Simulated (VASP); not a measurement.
GaAs (relaxed from the zinc blende structure, space group F-43m) is relaxed at rising pressure, each step from the one before. Symmetry mostly holds the structure type, and other phases were not tried. The mesh follows the cell, and a change of mesh leaves a small step in the series.

GaAs has the cubic space group F-43m (No. 216), the zinc blende structure, Pearson symbol cF8. Lattice parameters: a = b = c = 5.665 Å, α = β = γ = 90.00°. Ga on 4a is coordinated by 4 As at 2.453 Å (tetrahedral). As on 4d is coordinated by 4 Ga at 2.453 Å (tetrahedral). (Neighbours: up to the widest gap in distance over summed covalent radii, below 1.35, at either atom; cation-cation and far metal-metal contacts left out.)
(The calculation used a cell of 2 atoms; values per cell refer to that cell.)

Computed with PBEsol GGA, VASP's PBE PAW potentials (set 64) (plane waves; VASP 6.6.1). Numerical set-up: 500 eV cut-off, 8×8×8 Γ-centred mesh, Gaussian smearing of 0.050 eV, potentials Ga_d As.

```csv
P (GPa),V (Å³/atom),H − H(0) (eV/atom),space group,k-mesh
0,22.72,0.000,F-43m,8×8×8
5,21.33,0.686,F-43m,8×8×8
10,(withheld),(withheld),F-43m,8×8×8
20,18.83,2.552,F-43m,9×9×9
30,17.75,3.691,F-43m,9×9×9
45,(withheld),(withheld),F-43m,9×9×9
```

Problem. Fill in the missing entries.

Solution. 
- 10, V (Å³/atom): 20.32
- 10, H − H(0) (eV/atom): 1.335
- 45, V (Å³/atom): 16.53
- 45, H − H(0) (eV/atom): 5.293

Pressures at which the relaxation failed are left out.

The structure was generated: GaAs was put into the zinc blende type (F-43m), its known phase at ambient pressure. Real GaAs turns into denser phases under strong compression, so the rows at the highest pressures describe a metastable crystal.
